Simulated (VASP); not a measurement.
Enthalpies of SiSn, a hypothetical ordered compound, started in several structure types, each of which keeps its space group, in meV/atom over the rock salt form. The zinc blende form, which lies lower at zero pressure, is not among them. All values below come from PBEsol GGA, VASP's PBE PAW potentials (set 64) (plane waves; VASP).

```
P (GPa)  CsCl type  rock salt  NiAs type
-------  ---------  ---------  ---------
0              121          0         29
5               80          0         34
10              42          0         31
20             -33          0         23
30            -103          0         12
45            -208          0        -11
```

Problem. From the table, which of these three forms has the lowest enthalpy at zero pressure, and near what pressure, by linear interpolation, does another take over?

Solution. The rock salt form is the lowest of the three at zero pressure; CsCl type takes over from rock salt near 16 GPa (by linear interpolation, static lattice, among these forms alone).

Structures that changed their space group on the way, and pressures that one of them lacks, are left out.
